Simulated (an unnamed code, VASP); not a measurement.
**Two plane-wave programs on NbSeS**

INCAR

```
SYSTEM = NbSeS
PREC = Accurate ; ENCUT = 520
EDIFF = 1E-6 ; ISMEAR = 0
SIGMA = 0.1 ; LREAL = .False.
LASPH = .True. ; NELM = 80
ALGO = Fast ; ISIF = 2
LWAVE = .False. ; LCHARG = .False.
LDIPOL = .True. ; IDIPOL = 3
DIPOL = 0.5 0.5 0.500 ; GGA = PE
IVDW = 12 ; NBANDS = 20
```

Contents of KPOINTS:

```
regular mesh
0
Gamma
  6 6 1
  0 0 0
```

Contents of POSCAR:

```
NbSeS
1.0
    3.5621038400      0.0000000000      0.0000000000
   -1.7810519200      3.0848724164      0.0000000000
    0.0000000000      0.0000000000     32.0000000000
Nb S Se
1 1 1
Direct
    0.0000000000      0.0000000000      0.5000000000
    0.3333333333      0.6666666667      0.5522528236
    0.3333333333      0.6666666667      0.4477471764
```

Input for the unnamed code:

```yaml
crystal:
  lattice:
    - [3.56210384, 0.0, 0.0]
    - [-1.78105192, 3.0848724164, 0.0]
    - [0.0, 0.0, 32.0]
  atoms:
    - { symbol: Nb, position: [0.0, 0.0, 0.5] }
    - { symbol: S, position: [0.3333333333, 0.6666666667, 0.5522528236] }
    - { symbol: Se, position: [0.3333333333, 0.6666666667, 0.4477471764] }
  periodic: [true, true, false]
basis:
  ecutwfc: 420
kpoints:
  mp_grid: { grid: [6, 6, 1] }
hamiltonian:
  xc: pbe
  dispersion: d3bj
scf:
  occupations: { method: gaussian, width: 0.1 }
output:
  forces: true
  stress: true
  eigenvalues: true
```

The cell was built by a generator and needn't be a form met in nature.

Alike in both runs: task single point; functional PBE; dispersion D3(BJ); k mesh 6 × 6 × 1; occupations gaussian, width 0.1 eV; no spin polarisation.

```csv
,VASP,unnamed code
version,VASP 6.6.1,unnamed code
potentials or method,"VASP PAW PBE potentials, release 64 (Nb_sv, S, Se)","scalar-relativistic, plane waves, PAW"
plane-wave cutoff (eV),520,420
valence electrons in the cell,25,35
```

|  | VASP | unnamed code | unnamed code less VASP |
| --- | --- | --- | --- |
| gap on the k mesh at the Fermi level (eV) | none | none | - |
| rms of the force components (eV/Å) | 0.909 | 0.903 | -0.0061 |
| work function, face that differs most (eV) | 6.20 | 6.22 | +0.021 |

Atom by atom the forces differ by 0.006 eV/Å (rms over components). A gap of «none» marks a metal or a gap that the smearing closes. The two sets of potentials don't hold the same shells in valence.

How long it took:

|  | unnamed code | VASP |
| --- | --- | --- |
| wall time | 4.3 s | not given |
| run on | 1 thread | 1 core |
| processor | Intel Xeon Platinum 8488C (Sapphire Rapids) | Intel Xeon Platinum 8259CL (Skylake/Cascade Lake) |
| launch command | `dft run input.yaml --threads 1 --pin off --max-ram 3072MiB --backend cpu --events-out ev --progress --plain --runs-dir out` | `mpirun -np 1 vasp_std > vasp.out` |

Each run was timed once on a host shared with other jobs, which can slow it. A time includes anything else that the run computed. The unnamed code was a development build. These times show the scale of the cost.
